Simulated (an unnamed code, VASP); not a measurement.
**Two plane-wave programs on NbSeS**

The input INCAR:

```
SYSTEM = NbSeS
PREC = Accurate ; ENCUT = 520
EDIFF = 1E-7 ; ISMEAR = 0
SIGMA = 0.1 ; LREAL = .FALSE.
LASPH = .TRUE. ; NELM = 100
ALGO = Normal ; ISIF = 2
LWAVE = .FALSE. ; LCHARG = .TRUE.
LDIPOL = .TRUE. ; IDIPOL = 3
DIPOL = 0.5 0.5 0.257 ; GGA = PE
IVDW = 12 ; LELF = .TRUE.
LVHAR = .TRUE. ; LVACPOTAV = .TRUE.
NBANDS = 20
```

Contents of KPOINTS:

```
Automatic mesh
0
G
  12 12 1
  0 0 0
```

POSCAR

```
NbSeS
1.0
    3.3773691823      0.0000000000      0.0000000000
   -1.6886845911      2.9248875098      0.0000000000
    0.0000000000      0.0000000000     23.9854218365
Nb S Se
1 1 1
Direct
    0.0000000000      0.0000000000      0.2599462317
    0.3333333333      0.6666666667      0.3228090367
    0.3333333333      0.6666666667      0.1876139611
```

Input for the unnamed code:

```yaml
crystal:
  lattice:
    - [3.3773691823, 0.0, 0.0]
    - [-1.6886845911, 2.9248875098, 0.0]
    - [0.0, 0.0, 23.9854218365]
  atoms:
    - { symbol: Nb, position: [0.0, 0.0, 0.2599462317] }
    - { symbol: S, position: [0.3333333333, 0.6666666667, 0.3228090367] }
    - { symbol: Se, position: [0.3333333333, 0.6666666667, 0.1876139611] }
basis:
  ecutwfc: 420
kpoints:
  mp_grid: { grid: [12, 12, 1] }
hamiltonian:
  xc: pbe
  dispersion: d3bj
scf:
  occupations: { method: gaussian, width: 0.1 }
output:
  forces: true
  eigenvalues: true
efield:
  axis: 3
  dipole_correction: true
  ramp_width: 0.04
```

Alike in both runs: task single point; functional PBE; dispersion D3(BJ); k mesh 12 × 12 × 1; occupations gaussian, width 0.1 eV; no spin polarisation.

|  | VASP | unnamed code |
| --- | --- | --- |
| version | VASP 6.6.1 | unnamed code |
| potentials or method | VASP PAW PBE potentials, release 64 (Nb_sv, S, Se) | scalar-relativistic, plane waves, PAW |
| plane-wave cutoff (eV) | 520 | 420 |
| valence electrons in the cell | 25 | 35 |

The unnamed code gave:

| Property | Result |
| --- | --- |
| gap on the k mesh at the Fermi level (eV) | none |
| rms of the force components (eV/Å) | 0.003 |
| work function, face that differs most (eV) | 5.83 |

**Question.** Estimate VASP's values.

**Answer.** gap on the k mesh at the Fermi level (eV): none; rms of the force components (eV/Å): 0.008; work function, face that differs most (eV): 5.82.

Atom by atom the forces differ by 0.011 eV/Å (rms over components). A gap of «none» marks a metal or a gap that the smearing closes. The two sets of potentials don't hold the same shells in valence.
